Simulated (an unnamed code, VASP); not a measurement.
## Two plane-wave programs on TeS3

INCAR

```
PREC     = Accurate       # precision mode
ENCUT    = 500            # plane-wave cutoff, eV
EDIFF    = 1E-7           # SCF threshold, eV
ISMEAR   = 0              # smearing method
SIGMA    = 0.15           # smearing width, eV
LREAL    = F              # projectors in reciprocal space
LASPH    = T              # aspherical terms in the spheres
NELM     = 120            # most SCF steps
ALGO     = Normal         # electronic algorithm
ISIF     = 3              # what is computed and relaxed
LWAVE    = F              # write WAVECAR
LCHARG   = F              # write CHGCAR
GGA      = PE             # functional
IBRION   = 2              # ionic algorithm
NSW      = 36             # ionic steps
EDIFFG   = -0.08          # ionic threshold
GGA_COMPAT= F            
NELMIN   = 4
```

File KPOINTS:

```
Automatic mesh
0
Gamma
  3 3 3
```

The input POSCAR:

```
TeS3
1.0
    4.8757864400      0.0000000000      0.0000000000
    0.0000000000      4.8757864400      0.0000000000
    0.0000000000      0.0000000000      4.8757864400
Te S
1 3
Direct
    0.5000000000      0.5000000000      0.5000000000
    0.0000000000      0.5000000000      0.5000000000
    0.5000000000      0.0000000000      0.5000000000
    0.5000000000      0.5000000000      0.0000000000
```

Input for the unnamed code:

```yaml
crystal:
  lattice:
    - [4.87578644, 0.0, 0.0]
    - [0.0, 4.87578644, 0.0]
    - [0.0, 0.0, 4.87578644]
  atoms:
    - { symbol: Te, position: [0.5, 0.5, 0.5] }
    - { symbol: S, position: [0.0, 0.5, 0.5] }
    - { symbol: S, position: [0.5, 0.0, 0.5] }
    - { symbol: S, position: [0.5, 0.5, 0.0] }
basis:
  ecutwfc: 420
kpoints:
  mp_grid: { grid: [3, 3, 3] }
hamiltonian:
  xc: pbe
scf:
  occupations: { method: gaussian, width: 0.15 }
  lower_state_search: "off"
output:
  forces: true
  stress: true
  eigenvalues: true
relax:
  adjacent_minimum: "off"
  f_tol: 0.08
  max_steps: 16
  cell: { stress_tol: 0.8 }
```

Alike in both runs: task relaxation of cell and atoms; functional PBE; k mesh 3 × 3 × 3; occupations gaussian, width 0.15 eV; no spin polarisation.

|  | VASP | unnamed code |
| --- | --- | --- |
| version | VASP 6.6.1 | unnamed code |
| potentials or method | VASP PAW PBE potentials, release 64 (Te, S) | scalar-relativistic, plane waves, PAW |
| plane-wave cutoff (eV) | 500 | 420 |
| valence electrons in the cell | 24 | 34 |

```tsv
	VASP	unnamed code	unnamed code less VASP
gap on the k mesh at the Fermi level, each at its own relaxed structure (eV)	none	none	-
relaxed volume (Å³/atom)	33.32	33.32	+0.004
relaxed length of the cell vector where the two differ most in proportion (Å)	5.108	5.108	+0.0002
```

A gap of «none» marks a metal or a gap that the smearing closes. VASP's potentials hold 24 valence electrons a cell and the unnamed code's 34, so a difference there can come from the potentials and not from the codes.

The k mesh is coarse, so the values compare programs but aren't converged. Spin-orbit coupling is off throughout.

Cost of the runs:

- unnamed code: 2.6 s of wall time on 1 thread of an Intel Xeon Platinum 8488C (Sapphire Rapids), started by `dft run input.yaml --threads 1 --pin off --max-ram 2560MiB --backend cpu --events-out ev --progress --plain --runs-dir out`.

Each run was timed once on a host shared with other jobs, which can slow it. The unnamed code's time covers its whole relaxation, of 3 steps. The unnamed code was a development build. These times show the scale of the cost.
